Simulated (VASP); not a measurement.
Level of theory: LDA (Ceperley-Alder, Perdew-Zunger), VASP's LDA PAW potentials (set 64) (plane waves; VASP).

The input files of a VASP run:

**POSCAR**
```
BiSb
3.975150
  0.5600530798   0.3233467919   1.0000000000
 -0.5600530798   0.3233467919   1.0000000000
  0.0000000000  -0.6466935839   1.0000000000
Sb Bi
1 1
Direct
  0.7503360000   0.7998820000   0.7750690000
  0.2496510000   0.2001050000   0.2249180000
```

INCAR:
```
! general
SYSTEM   =  BiSb
PREC     =  Accurate
ENCUT    =  300   ! plane-wave cut-off (eV)
LREAL    =  .False.   ! projection in real space or not
LASPH    =  .True.

! electronic loop
EDIFF    =  1E-6   ! SCF stop (eV)
NELM     =  100
ALGO     =  Normal   ! blocked Davidson
LMAXMIX  =  4

! smearing
ISMEAR   =  0   ! Gaussian
SIGMA    =  0.272

! ions
ISIF     =  2

! output
LWAVE    =  .False.
LCHARG   =  .False.
```

### KPOINTS
```
Automatic mesh
0
Gamma
6 6 6
0 0 0
```

POTCAR, in this order: Sb Bi_d (LDA.64 set). Program: vasp_std.

The resulting files:

### OSZICAR
```
       N       E                     dE             d eps       ncg     rms          rms(c)
DAV:   1     0.127679705467E+03    0.12768E+03   -0.76342E+03  3152   0.961E+02
DAV:   2    -0.132648581685E+01   -0.12901E+03   -0.12751E+03  3718   0.289E+02
DAV:   3    -0.907998384824E+01   -0.77535E+01   -0.77240E+01  3820   0.849E+01
DAV:   4    -0.924109190833E+01   -0.16111E+00   -0.16107E+00  4434   0.144E+01
DAV:   5    -0.924303665124E+01   -0.19447E-02   -0.19447E-02  3854   0.115E+00    0.240E+00
DAV:   6    -0.919977859458E+01    0.43258E-01   -0.86176E-02  3824   0.211E+00    0.135E+00
DAV:   7    -0.919018884112E+01    0.95898E-02   -0.23298E-02  3490   0.960E-01    0.547E-01
DAV:   8    -0.918907124600E+01    0.11176E-02   -0.31775E-03  4054   0.419E-01    0.609E-02
DAV:   9    -0.918905135965E+01    0.19886E-04   -0.25341E-04  3808   0.120E-01    0.232E-02
DAV:  10    -0.918905112791E+01    0.23174E-06   -0.31284E-05  3420   0.470E-02    0.471E-03
DAV:  11    -0.918905094607E+01    0.18184E-06   -0.50583E-06  3528   0.218E-02
   1 F= -.91890509E+01 E0= -.91852744E+01  d E =-.755302E-02
```

File OUTCAR:
```
------------------------ aborting loop because EDIFF is reached ----------------------------------------
  FORCE on cell =-STRESS in cart. coord.  units (eV):
  Direction    XX          YY          ZZ          XY          YZ          ZX
  --------------------------------------------------------------------------------------
  Total        0.3004907     -0.0448258     -0.0874274      1.1046696     -0.2643279     -1.6363073
  in kB        7.0539446     -1.0522751     -2.0523361     25.9318449     -6.2050314    -38.4119089
  external PRESSURE =       1.3164445 kB  Pullay stress =       0.0000000 kB
  volume of cell :       68.25
      direct lattice vectors                 reciprocal lattice vectors
     2.226295000  1.285352000  3.975150000     0.224588386  0.129666167  0.083854278
    -2.226295000  1.285352000  3.975150000    -0.224588386  0.129666167  0.083854278
     0.000000000 -2.570704000  3.975150000     0.000000000 -0.259332333  0.083854278
 POSITION                                       TOTAL-FORCE (eV/Angst)
 -----------------------------------------------------------------------------------
     -0.11030      0.00010      9.24336         1.037303      0.212950     -1.133393
      0.11030     -0.00010      2.68193        -1.037303     -0.212950      1.133393
 -----------------------------------------------------------------------------------
    total drift:                                0.000281      0.000522     -0.000589
  FREE ENERGIE OF THE ION-ELECTRON SYSTEM (eV)
  ---------------------------------------------------
  free  energy   TOTEN  =        -9.1890509461 eV

  energy  without entropy=       -9.1814979240  energy(sigma->0) =       -9.18527444
```
(Selected blocks of OUTCAR.)

### OUTCAR
```
 val. band max:        6.0515543552   @ k =   0.0000   0.5000   0.0000

 cond. band min:       6.1015112936   @ k =  -0.3333   0.5000   0.3333


 Fermi energy:         6.0971605477

 k-point     1 :       0.0000    0.0000    0.0000
  band No.  band energies     occupation
      1     -16.8231      2.00000
      2     -16.8021      2.00000
      3     -16.7815      2.00000
      4     -16.7713      2.00000
      5     -16.7701      2.00000
      6      -6.9121      2.00000
      7      -0.0453      2.00000
      8       4.1307      2.00000
      9       4.6332      2.00000
     10       4.9478      2.00000
     11       7.4715      0.00000
     12       8.0796      0.00000
     13       9.2866      0.00000
     14      11.5835      0.00000

 k-point     2 :       0.1667   -0.0000    0.0000
  band No.  band energies     occupation
      1     -16.8253      2.00000
      2     -16.7995      2.00000
      3     -16.7813      2.00000
      4     -16.7704      2.00000
      5     -16.7695      2.00000
      6      -6.6436      2.00000
      7      -0.8489      2.00000
      8       4.0426      2.00000
      9       4.6380      2.00000
     10       4.9488      2.00000
     11       7.4748      0.00000
     12       8.1092      0.00000
     13       8.5857      0.00000
     14      10.8057      0.00000

 k-point     3 :      -0.0000    0.1667    0.0000
  band No.  band energies     occupation
      1     -16.8235      2.00000
      2     -16.8029      2.00000
      3     -16.7803      2.00000
      4     -16.7707      2.00000
      5     -16.7686      2.00000
      6      -6.6721      2.00000
      7      -0.7106      2.00000
      8       4.0590      2.00000
      9       4.6218      2.00000
     10       4.8194      2.00000
     11       7.3775      0.00000
     12       7.8199      0.00000
     13       8.8232      0.00000
     14      11.0067      0.00000

 k-point     4 :       0.0000    0.0000    0.1667
  band No.  band energies     occupation
...
```

At this cut-off the stress carries a Pulay error, which pulls relaxed volumes low. Unless said otherwise, spin-orbit coupling is left out, though it shifts the bands of the heavy elements here.

The structure comes from a computed database's BiSb entry, with the atoms displaced from their sites on purpose, hence the large forces and the missing symmetry; how the entry stands against other phases isn't given here. The cell was not relaxed at this level. The result is metallic: band 11 is partly filled at some k-points not shown here, so the printed band edges are just mesh levels on either side of the Fermi energy and don't mark a gap.
